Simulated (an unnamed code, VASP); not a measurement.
# HoBi: VASP beside the unnamed code

One calculation is typed for both programs; each brings its own data sets and cutoff. How far apart do they land? The cell is taken from a series of VASP runs on this material, whose earlier steps may have relaxed, scaled or displaced it; both programs get it as it stands.

Calculated with the unnamed code; plane waves, with VASP 6.6.1 beside it; band structure at r2SCAN with rVV10, DFT+U and single point at r2SCAN with rVV10, DFT+U.

In doubt: a part-filled 4f shell, where there is one, can sit in one of many states, so energies may not be the lowest and differences between runs may mislead; derivatives with an open 4f shell can jump between states, which bears on forces and vibrations.

### Step 1. The starting structure

The structure is cubic, space group Fm-3m (No. 225). Conventional cell: a = 6.258 Å, b = 6.258 Å, c = 6.258 Å, α = 90.00°, β = 90.00°, γ = 90.00°. Nearest to Ho lie 6 Bi at 3.13 Å. Nearest to Bi lie 6 Ho at 3.13 Å. Farther neighbours are not listed.

### Step 2. The unnamed code: band structure, r2SCAN with rVV10, DFT+U

The unnamed code runs on its default PAW (the set named soft_2) files.

With cell and atoms fixed, the geometry can't cause a difference; cores, projectors, grids and the points listed under the comparison can.

input.yaml

```yaml
crystal:
  lattice:
    - [0.0, 3.1290092822, 3.1290092822]
    - [3.1290092822, 0.0, 3.1290092822]
    - [3.1290092822, 3.1290092822, 0.0]
  atoms:
    - { symbol: Ho, position: [0.0, 0.0, 0.0], spin: 3.98 }
    - { symbol: Bi, position: [0.5, 0.5, 0.5], spin: -0.037 }
hamiltonian:
  xc: r2scan
  pseudopotentials: { kind: paw }
  dispersion: rvv10
  hubbard: { sites: [{ species: Ho, l: f, u_eff: 7.0 }] }
magnetization:
  spin_polarized: true
kpoints:
  mp_grid: { grid: [5, 5, 5] }
  band_path:
    path:
      - [0.0, 0.0, 0.0]
      - [0.16667, 0.0, 0.16667]
      - [0.33333, 0.0, 0.33333]
      - [0.5, 0.0, 0.5]
      - [0.5, 0.08333, 0.58333]
      - [0.5, 0.18333, 0.68333]
      - [0.5, 0.25, 0.75]
      - [0.45, 0.3, 0.75]
      - [0.40833, 0.34167, 0.75]
      - [0.35, 0.35, 0.7]
      - [0.225, 0.225, 0.45]
      - [0.075, 0.075, 0.15]
      - [0.03333, 0.03333, 0.03333]
      - [0.23333, 0.23333, 0.23333]
      - [0.4, 0.4, 0.4]
      - [0.51667, 0.46667, 0.51667]
      - [0.55833, 0.38333, 0.55833]
      - [0.60833, 0.28333, 0.60833]
      - [0.60833, 0.25, 0.64167]
      - [0.55833, 0.25, 0.69167]
      - [0.51667, 0.25, 0.73333]
      - [0.5, 0.3, 0.7]
      - [0.5, 0.38333, 0.61667]
      - [0.5, 0.48333, 0.51667]
      - [0.475, 0.475, 0.55]
      - [0.425, 0.425, 0.65]
      - [0.38333, 0.38333, 0.73333]
      - [0.59167, 0.18333, 0.59167]
      - [0.55, 0.1, 0.55]
      - [0.5, 0.0, 0.5]
    npoints: 1
scf:
  occupations: { method: methfessel_paxton, width: 0.2 }
  n_extra_bands: 11
output:
  forces: true
  stress: true
  eigenvalues: true
  write_density: true
  write_potential: true
  elf: true
  volumetric_format: npy
```

On the command line:

```sh
dft run input.yaml --threads 2 --pin off --max-ram 4608MiB --backend cpu --events-out ev --progress --plain --runs-dir out
```

Numbers of over 12 decimals in the logs are rounded to 6 here.

Output:

```text
Ho: projections on atomic orbitals take those of the free atom [Kr 4d10] 4f11 5s2 5p6 5d0 6s2, of charge +0.00 (hamiltonian.pseudopotentials.projection_atoms); the dataset's partial waves leave at most 4.5e-4 of an orbital's norm unspanned inside its sphere
Bi: projections on atomic orbitals take those of the free atom [Xe 4f14] 5d10 6s2 6p3, of charge +0.00 (hamiltonian.pseudopotentials.projection_atoms); the dataset's partial waves leave at most 4.7e-5 of an orbital's norm unspanned inside its sphere
scf.n_extra_bands = 11 over 18 filled bands (N_el = 36.0): the run solves 29 bands
Engine: dft, x86_64-unknown-linux-gnu
Pseudopotentials: kind: paw
Pseudopotential: Ho, paw, valence charge 21, recommended cutoff 500 eV (meta_gga), Ho.paw
Pseudopotential: Bi, paw, valence charge 15, recommended cutoff 500 eV (meta_gga), Bi.paw
Functional definition: r2SCAN+rVV10
  parameter k0 = 0.174
  parameter k1 = 0.065
  parameter a1 = 4.9479
  exchange = r2scan_x(k0 = k0, k1 = k1, a1 = a1)
  correlation = r2scan_c + rvv10(11.95, 0.0093)
Crystal: 2 atoms, lattice volume = 61.270 Å³
Basis set: ecut = 500 eV, 1471 PW (Γ), exchange–correlation on 160×160×160 points (64 copies of the dense FFT grid, shifted against one another)
Bands: 29, of which v1, the nominal top of the filled ones, is band 18 counted from 1 (17 counted from 0)
Symmetry: 48 space group operations
Space group: Fm-3m (ITA 225), of the structure as read, at distance tolerance 3.9e-5 Å
Magnetic group: BNS 225.116 (UNI 1618), of the structure as read, at distance tolerance 3.9e-5 Å
k-points: 10 of 125
Non-local potential: Ho, projectors of the file, l = 0: 3, l = 1: 2, l = 2: 2, l = 3: 3
Non-local potential: Bi, projectors of the file, l = 0: 2, l = 1: 2, l = 2: 2, l = 3: 2
PAW form: soft (Blöchl's): semilocal exchange-correlation on the pseudo side does not see the compensation charge
rVV10 density: all electrons in the spheres
PAW frozen core: Ho, regenerated for the run's functional (the file was generated under x = pbe(κ = 0.804, μ = 0.219515), c = pbe(β = 0.066725))
PAW frozen core: Bi, regenerated for the run's functional (the file was generated under x = pbe(κ = 0.804, μ = 0.219515), c = pbe(β = 0.066725))
PAW one-centre angular grid: Ho, 2702 points (default); XC on 160 Gauss nodes
PAW one-centre angular grid: Bi, 590 points (default); XC on 160 Gauss nodes
Initial density: superposition of atomic densities (chi_scale 0.1, normalization cell, long waves kept (reshape's long-wave potential 0.00 eV rms))
Starting moments: Σ|m| = 4.017 μB on 2 of 2 sites
Initial wavefunctions: pseudopotential atomic-orbital guess
Functional: x = r2scan, c = r2scan + rvv10(b = 11.95, C = 0.0093); τ floored in thin density (d = 2e-4 eV/Å³)
SCF iter   1: F=—  HF=-23731.599730 eV  |F-HF|=—  |Δ(HF+E_count)|=         —  Δρ=2.95e-1 (↑8.83e-2 ↓2.95e-1)  dr2=8.59e1  dr2_τ=1.42e-1  dr2_m=7.06e0  M=1.052 μB ∫|m|=1.052 μB  β_m=0.30  ethr=3.10e-3  ⟨swp⟩=5.8  Hψ=2447  notcnv=0
preconditioner: auto → Kerker (q_TF=auto, 2.497 Å⁻¹)  [metal: Δε(μ)=0.029 eV  Ē_g=18.116 eV  σ=0.200 eV  W_gap=0.12  n_scr=14 (ndim 8)  ℏωp=27.7 eV  f_vac=0.000  D(μ)=14.54/eV (n_scr^D=282)]
spin=Collinear: Kerker preconditioning applied to the charge; magnetization (m = ρ↑ − ρ↓) channel mixes plain (no charge-response kernel on spin).
SCF iter   2: F=—  HF=-23754.701624 eV  |F-HF|=—  |Δ(HF+E_count)|=    2.31e1  S|Δr|=    0.00e0  Δρ=5.82e-1 (↑5.01e-2 ↓5.82e-1)  dr2=1.74e2  dr2_τ=1.70e-1  dr2_m=4.49e1  M=7.398 μB ∫|m|=7.446 μB  β_m=0.30  ethr=3.10e-3  ⟨swp⟩=5.6  Hψ=1925  notcnv=0  defer=64  κ⁻¹=1.0e0(r=1)
preconditioner: auto → none  [insulator: Δε(μ)=0.133 eV  Ē_g=17.898 eV  σ=0.200 eV  W_gap=0.51  n_scr=14 (ndim 8)  ℏωp=27.7 eV  f_vac=0.000  D(μ)=2.70/eV (n_scr^D=14)  ε∞_Penn≈3.4]
SCF iter   3: F=—  HF=-23730.038474 eV  |F-HF|=—  |Δ(HF+E_count)|=    2.47e1  S|Δr|=    0.00e0  Δρ=1.89e-1 (↑1.62e-2 ↓1.89e-1)  dr2=1.64e1  dr2_τ=1.71e0  dr2_m=5.51e0  M=4.824 μB ∫|m|=4.938 μB  β_m=0.30  ethr=3.10e-3  ⟨swp⟩=5.2  Hψ=1873  notcnv=0  defer=67  κ⁻¹=2.6e-3(r=2)
SCF iter   4: F=—  HF=-23730.471028 eV  |F-HF|=—  |Δ(HF+E_count)|=   4.33e-1  S|Δr|=    0.00e0  Δρ=7.05e-2 (↑1.41e-2 ↓7.05e-2)  dr2=2.78e0  dr2_τ=1.10e-1  dr2_m=6.37e-1  M=4.087 μB ∫|m|=4.239 μB  β_m=0.30  ethr=3.10e-3  ⟨swp⟩=3.7  Hψ=1282  notcnv=0  defer=56  κ⁻¹=4.6e-5(r=3)
SCF iter   5: F=—  HF=-23733.002120 eV  |F-HF|=—  |Δ(HF+E_count)|=    2.53e0  S|Δr|=    0.00e0  Δρ=5.68e-2 (↑1.62e-2 ↓5.68e-2)  dr2=2.18e0  dr2_τ=1.50e-2  dr2_m=3.04e-1  M=4.047 μB ∫|m|=4.205 μB  β_m=1.20  ethr=3.10e-3  ⟨swp⟩=1.4  Hψ=721  notcnv=0  defer=60
Mixer restart at iter 5: flushing history
spin-set hold released at iteration 5 (site moments contracting): the magnetisation degrees of freedom join the quasi-Newton model from the next iteration; the mixer history was flushed
SCF iter   6: F=—  HF=-23734.818041 eV  |F-HF|=—  |Δ(HF+E_count)|=    1.82e0  S|Δr|=    0.00e0  Δρ=4.66e-2 (↑1.70e-2 ↓4.66e-2)  dr2=9.89e-1  dr2_τ=7.57e-3  dr2_m=4.55e-1  M=3.631 μB ∫|m|=3.689 μB  β_m=1.20  ethr=3.10e-3  ⟨swp⟩=3.6  Hψ=1271  notcnv=0  defer=59  κ⁻¹=1.0e0(r=1)
[...]
SCF iter   5: F=-23738.904203 eV  HF=-23738.904203 eV  |F-HF|=2.56e-8  |Δ(HF+E_count)|=   3.55e-7  S|Δr|=    0.00e0  Δρ=5.67e-6 (↑5.67e-6 ↓4.44e-6)  dr2=3.74e-8  dr2_τ=2.77e-10  dr2_m=1.37e-9  M=4.046 μB ∫|m|=4.171 μB  ethr=2.78e-10  ⟨swp⟩=8.7  Hψ=8459  notcnv=0
SCF 6 converged in 5 iterations: F = -23738.904203 eV  dr2 = 3.74e-8
rVV10 density: all electrons in the spheres
iter 1 solved again at ethr=2.00e-11 eV; its pass at ethr=3.10e-3 eV (dr2=7.18e-9 eV) is discarded
SCF iter   1: F=-23738.908455 eV  HF=-23738.908455 eV  |F-HF|=5.20e-9  |Δ(HF+E_count)|=         —  Δρ=1.83e-6 (↑1.83e-6 ↓1.37e-6)  dr2=1.64e-9  dr2_τ=1.54e-9  dr2_m=5.44e-10  M=4.031 μB ∫|m|=4.156 μB  β_m=1.20  ethr=2.00e-11  ⟨swp⟩=4.0  Hψ=6499  notcnv=0
preconditioner: auto → none  [insulator: Δε(μ)=0.289 eV  Ē_g=20.010 eV  σ=0.100 eV  W_gap=0.59  n_scr=14 (ndim 8)  ℏωp=27.7 eV  f_vac=0.000  D(μ)=0.23/eV (n_scr^D=0)  ε∞_Penn≈2.9]
SCF iter   2: F=-23738.908455 eV  HF=-23738.908455 eV  |F-HF|=9.46e-11  |Δ(HF+E_count)|=  6.77e-10  Δρ=7.15e-7 (↑6.63e-7 ↓7.15e-7)  dr2=3.03e-10  dr2_τ=2.50e-11  dr2_m=8.64e-12  M=4.031 μB ∫|m|=4.156 μB  ethr=4.56e-12  ⟨swp⟩=3.5  Hψ=2689  notcnv=0
SCF 7 converged in 2 iterations: F = -23738.908455 eV  dr2 = 3.03e-10
Symmetry: 4 space group operations
k-points: 39 of 125
rVV10 density: all electrons in the spheres
iter 1 solved again at ethr=1.00e-12 eV; its pass at ethr=2.78e-6 eV (dr2=3.02e-10 eV) is discarded
SCF iter   1: F=-23738.908455 eV  HF=-23738.908455 eV  |F-HF|=9.82e-11  |Δ(HF+E_count)|=         —  Δρ=7.13e-7 (↑6.62e-7 ↓7.13e-7)  dr2=3.03e-10  dr2_τ=2.49e-11  dr2_m=8.60e-12  M=4.031 μB ∫|m|=4.156 μB  ethr=1.00e-12  ⟨swp⟩=1.9  Hψ=11744  notcnv=0
SCF iter   2: F=-23738.908454 eV  HF=-23738.908454 eV  |F-HF|=1.63e-7  |Δ(HF+E_count)|=   3.74e-7  Δρ=3.24e-6 (↑1.83e-6 ↓3.24e-6)  dr2=1.38e-9  dr2_τ=9.96e-10  dr2_m=2.43e-9  M=4.031 μB ∫|m|=4.156 μB  ethr=2.78e-10  ⟨swp⟩=4.2  Hψ=10786  notcnv=0
an SCF along what the orbitals of the run's state read of its open shells (or to have them read: on a GPU, or by another smearing), with 44 of the crystal's symmetry operations given up (39 k-points in place of 10), reached no lower state that the run goes on to. This is no proof of a minimum
Symmetry: 6 space group operations
k-points: 23 of 125
rVV10 density: all electrons in the spheres
iter 1 solved again at ethr=1.00e-12 eV; its pass at ethr=2.78e-6 eV (dr2=3.02e-10 eV) is discarded
SCF iter   1: F=-23738.908455 eV  HF=-23738.908455 eV  |F-HF|=1.06e-10  |Δ(HF+E_count)|=         —  Δρ=7.13e-7 (↑6.62e-7 ↓7.13e-7)  dr2=3.03e-10  dr2_τ=2.49e-11  dr2_m=8.60e-12  M=4.031 μB ∫|m|=4.156 μB  ethr=1.00e-12  ⟨swp⟩=1.9  Hψ=6922  notcnv=0
SCF iter   2: F=-23738.908455 eV  HF=-23738.908454 eV  |F-HF|=2.61e-7  |Δ(HF+E_count)|=   3.42e-7  Δρ=3.73e-6 (↑1.44e-6 ↓3.73e-6)  dr2=1.63e-9  dr2_τ=1.58e-9  dr2_m=2.50e-9  M=4.031 μB ∫|m|=4.156 μB  ethr=2.78e-10  ⟨swp⟩=4.0  Hψ=6364  notcnv=0
an SCF along what the orbitals of the run's state read of its open shells (or to have them read: on a GPU, or by another smearing), with 42 of the crystal's symmetry operations given up (23 k-points in place of 10), reached no lower state that the run goes on to. This is no proof of a minimum
this state was not tested for a lower state beside it, because cold or Methfessel-Paxton smearing, or corrected tetrahedra, fill the levels in a way that the test cannot read (fill_not_monotonic; see scf.lower_state_search)
NSCF: frozen V_eff on 30 k-points
SCF converged after 5 iterations
Magnetization: 4.0464 μB (20.0232 up, 15.9768 down)
Absolute magnetization: 4.1640 μB (∫|ρ↑−ρ↓|, with the PAW one-centre terms)
Spin contamination: 0.0067 ħ² per cell (⟨S²⟩ above its minimum at these occupations)
Per-site moments (μB) at R_I (Å): [(4.063511, 1.290716), (-0.045903, 1.290716)]
Free energy (F): -23738.904203 eV
Harris-Foulkes:  -23738.904203 eV  (|F-HF|=2.56e-8)
Internal energy: -23738.906438 eV  (E = F + TS)
E sigma→0 (E₀):  -23738.904762 eV
Entropy (-TS):   0.002235 eV (1.117 meV/atom)
Fermi energy:    12.034452 eV
Step filling:    the computed levels leave a gap of 0.3070 eV = 1.5 smearing widths at the electron count; against every level under it full and every level over it empty, smearing changes F+E_penalty+E_count by +1.242 meV and its σ→0 estimate by +0.683 meV
--- Per-component energies (eV) ---
  E_band       = -171.253990
  E_kinetic    = 681.310556
  E_local      = -5397.265932  (includes V_loc(G=0)·N_el)
  E_nonlocal   = 1154.245256
  E_hartree    = 2144.243495
  E_xc         = -326.448271
  E_vxc        = -410.220206  (∫ρ·V_xc dr)
  E_hubbard    = 0.162742  (on-site DFT+U / exact-exchange correction)
  E_vhub       = -34.592513  (the Hubbard potential's part of the band-sum identity)
  E_paw        = -17693.682606  (= ΣΔE_a)
  E_vpaw       = -478.131408  (= ΣTr[D̂ρ^β])
  E_aug_tail   = -0.000139  (compensation charges beyond the density's cutoff)
  E_vtau       = 24.915101  (kinetic-family band-sum trace: ∫τ·v_τ [+ j·A + Jᵃ·Aᵃ] dr)
  E_ewald      = -4302.910856
  E_core_change = 1.439318  (= ΣΔE_core)
  E_smearing   = 0.002235  (= −TS)
  E_closure    = -0.000000  (closes the sum)
  Σ components = -23738.904203   (vs F -23738.904203, Δ=0.00e0)
--- Forces (eV/Å), atoms counted from 1 ---
  atom   1  Ho    -0.00000000     0.00000000     0.00000000
  atom   2  Bi     0.00000000    -0.00000000    -0.00000000
  max |Σ_I F_I| component: 1.16e-28 eV/Å
--- Stress (GPa, compression-positive) ---
       -0.140461       0.004441      -0.004441
        0.004441      -0.140461       0.004441
       -0.004441       0.004441      -0.140461
  P = ⅓ Tr σ = -0.1405 GPa (-1.405 kbar)
--- Band table (eV; the first three rows and the last of 38) ---
  k-point 0 ↑: bands = [... 14 lower, 2.7139, 2.7139, 2.7162, 13.0970, 13.1032, 13.1032, 13.3057, 13.3057, ... 7 higher]
  k-point 1 ↑: bands = [... 14 lower, 2.7202, 2.7219, 2.7310, 10.1799, 11.3912, 11.3935, 13.8022, 13.8120, ... 7 higher]
  k-point 2 ↑: bands = [... 14 lower, 2.7281, 2.7355, 2.8165, 7.8518, 10.3085, 10.3089, 14.5653, 14.7445, ... 7 higher]
  k-point 18 ↓: bands = [... 14 lower, 9.7404, 10.8987, 13.2049, 14.7246, 14.7285, 14.7676, 14.7819, 16.0606, ... 7 higher]
Occupation matrices written to <dir>
```

Run time: 2.9 min. Hardware: 2 threads of Intel Xeon Platinum 8488C (Sapphire Rapids), shared host; peak memory 1 GiB.

[end of part 1 of 3]

[Lines on the potential files, build, host, timing and source positions are cut from VASP's logs without a mark.]

[Logs are printed without paths, hosts, clocks, repeated set-up lines and the standing remarks that a program may print on its own settings, such as how far it seeks lower states.]

[Hosts, paths, dates, database ids (printed as entryN), source tags and the programs' standing remarks are cut or masked in the printed files.]
